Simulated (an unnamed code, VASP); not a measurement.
## Two plane-wave programs on ReC3

Contents of INCAR:

```
SYSTEM = ReC3
ALGO = Normal
EDIFF = 1E-6
EDIFFG = -0.04
ENCUT = 600
GGA = PE
IBRION = 2
ISIF = 3
ISMEAR = 0
LASPH = .True.
LCHARG = .False.
LREAL = .False.
LWAVE = .False.
NELM = 60
NSW = 90
PREC = Accurate
SIGMA = 0.1
```

KPOINTS

```
k-points
0
Gamma
  6 6 6
  0 0 0
```

POSCAR

```
ReC3
1.0
    0.0000000000      2.9572130000      2.9572130000
    2.9572130000      0.0000000000      2.9572130000
    2.9572130000      2.9572130000      0.0000000000
Re C
1 3
Direct
    0.0000000000      0.0000000000      0.0000000000
    0.2500000000      0.2500000000      0.2500000000
    0.7500000000      0.7500000000      0.7500000000
    0.5000000000      0.5000000000      0.5000000000
```

Input for the unnamed code:

```yaml
crystal:
  lattice:
    - [0.0, 2.957213, 2.957213]
    - [2.957213, 0.0, 2.957213]
    - [2.957213, 2.957213, 0.0]
  atoms:
    - { symbol: Re, position: [0.0, 0.0, 0.0] }
    - { symbol: C, position: [0.25, 0.25, 0.25] }
    - { symbol: C, position: [0.75, 0.75, 0.75] }
    - { symbol: C, position: [0.5, 0.5, 0.5] }
basis:
  ecutwfc: 420
kpoints:
  mp_grid: { grid: [6, 6, 6] }
hamiltonian:
  xc: pbe
scf:
  occupations: { method: gaussian, width: 0.1 }
  lower_state_search: "off"
output:
  forces: true
  stress: true
  eigenvalues: true
relax:
  adjacent_minimum: "off"
  f_tol: 0.04
  max_steps: 70
  cell: { stress_tol: 0.4 }
```

Change from the starting cell: species swapped into the GaPd3 type (Fm-3m, No. 225).

Alike in both runs: task relaxation of cell and atoms; functional PBE; k mesh 6 × 6 × 6; occupations gaussian, width 0.1 eV; no spin polarisation.

|  | VASP | unnamed code |
| --- | --- | --- |
| version | VASP 6.6.1 | unnamed code |
| potentials or method | VASP PAW PBE potentials, release 64 (Re, C) | scalar-relativistic, plane waves, PAW |
| plane-wave cutoff (eV) | 600 | 420 |
| valence electrons in the cell | 19 | 27 |

|  | VASP | unnamed code | unnamed code less VASP |
| --- | --- | --- | --- |
| gap on the k mesh at the Fermi level, each at its own relaxed structure (eV) | none | none | - |
| relaxed volume (Å³/atom) | 8.78 | 8.73 | -0.050 |
| relaxed cell length with the largest relative difference (Å) | 3.675 | 3.668 | -0.0069 |
| energy change over the relaxation (meV/atom) | -864 | -875 | -10.9 |

A gap of «none» marks a metal or a gap that the smearing closes. The two sets of potentials don't hold the same shells in valence.

Caveats: the volume moved by over 15 %. The runs have no spin-orbit coupling, so splittings on Re are missing.

Time and hardware:

- unnamed code: 7.3 s of wall time on 1 thread of an Intel Xeon Platinum 8375C (Ice Lake), started by `dft run input.yaml --threads 1 --pin off --max-ram 2048MiB --backend cpu --events-out ev --progress --plain --runs-dir out`.

Each run was timed once on a shared host, so it is rough. The unnamed code's time covers its whole relaxation, of 6 steps. The unnamed code was a development build.
